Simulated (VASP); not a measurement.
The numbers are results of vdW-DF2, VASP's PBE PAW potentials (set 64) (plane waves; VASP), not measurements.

A VASP calculation is set up with these files.

### INCAR
```
SYSTEM = MgSe
PREC = Accurate
ENCUT = 520
EDIFF = 1E-6
NELM = 100
ALGO = Normal
LREAL = .FALSE.
LASPH = .TRUE.
ISMEAR = 0
SIGMA = 0.05
GGA = ML
ZAB_VDW = -1.8867
LUSE_VDW = .TRUE.
AGGAC = 0.0
LMAXMIX = 4
LWAVE = .FALSE.
LCHARG = .FALSE.
IBRION = 2
ISIF = 3
NSW = 60
EDIFFG = -0.01
```

### KPOINTS
```
kpoints
0
G
7 7 7
0 0 0
```

File POSCAR:
```
MgSe
1
    0.0000000000     2.8025978330     2.8025978330
    2.8025978330    -0.0000000000     2.8025978330
    2.8025978330     2.8025978330     0.0000000000
Mg Se
1 1
Direct
  0.0000000000   0.0000000000   0.0000000000
  0.5000000000   0.5000000000   0.5000000000
```

POTCAR, in this order: Mg Se (PBE.64 set). Program: vasp_std.

Output

File OSZICAR:
```
       N       E                     dE             d eps       ncg     rms          rms(c)
DAV:   1     0.289521010069E+02    0.28952E+02   -0.35366E+03   328   0.795E+02
DAV:   2    -0.312902763119E+01   -0.32081E+02   -0.30218E+02   400   0.993E+01
DAV:   3    -0.438201190376E+01   -0.12530E+01   -0.12530E+01   368   0.274E+01
DAV:   4    -0.438601507175E+01   -0.40032E-02   -0.40032E-02   504   0.186E+00
DAV:   5    -0.438602090396E+01   -0.58322E-05   -0.58322E-05   416   0.533E-02    0.295E+00
DAV:   6    -0.396988963166E+01    0.41613E+00   -0.11612E+00   360   0.517E+00    0.161E+00
DAV:   7    -0.394117866157E+01    0.28711E-01   -0.32888E-01   440   0.327E+00    0.927E-01
DAV:   8    -0.395006386812E+01   -0.88852E-02   -0.25970E-02   328   0.184E+00    0.276E-01
DAV:   9    -0.394993174480E+01    0.13212E-03   -0.24625E-04   432   0.116E-01    0.165E-01
DAV:  10    -0.395011571499E+01   -0.18397E-03   -0.76859E-04   328   0.265E-01    0.469E-02
DAV:  11    -0.395010212923E+01    0.13586E-04   -0.82076E-05   376   0.532E-02    0.181E-02
DAV:  12    -0.395010384039E+01   -0.17112E-05   -0.84599E-06   392   0.231E-02    0.142E-03
DAV:  13    -0.395010413505E+01   -0.29466E-06   -0.28986E-07   192   0.752E-03
   1 F= -.39501041E+01 E0= -.39501041E+01  d E =-.395010E+01
```

### OUTCAR
```
------------------------ aborting loop because EDIFF is reached ----------------------------------------
  FORCE on cell =-STRESS in cart. coord.  units (eV):
  Direction    XX          YY          ZZ          XY          YZ          ZX
  --------------------------------------------------------------------------------------
  Total        0.0071225      0.0071225      0.0071225     -0.0000000     -0.0000000     -0.0000000
  in kB        0.2591957      0.2591957      0.2591957     -0.0000000     -0.0000000     -0.0000000
  external PRESSURE =       0.2591957 kB  Pullay stress =       0.0000000 kB
  volume of cell :       44.03
      direct lattice vectors                 reciprocal lattice vectors
     0.000000000  2.802597833  2.802597833    -0.178405904  0.178405904  0.178405904
     2.802597833  0.000000000  2.802597833     0.178405904 -0.178405904  0.178405904
     2.802597833  2.802597833  0.000000000     0.178405904  0.178405904 -0.178405904
 POSITION                                       TOTAL-FORCE (eV/Angst)
 -----------------------------------------------------------------------------------
      0.00000      0.00000      0.00000        -0.000000     -0.000000     -0.000000
      2.80260      2.80260      2.80260         0.000000      0.000000      0.000000
 -----------------------------------------------------------------------------------
    total drift:                               -0.000000     -0.000000      0.000000
  FREE ENERGIE OF THE ION-ELECTRON SYSTEM (eV)
  ---------------------------------------------------
  free  energy   TOTEN  =        -3.9501041351 eV

  energy  without entropy=       -3.9501041351  energy(sigma->0) =       -3.95010414

 reached required accuracy - stopping structural energy minimisation
```
(Selected blocks of OUTCAR.)

The compound is MgSe in the rock salt structure. It was relaxed first, which changed the volume by +8 %. The start is the result of an earlier pass.
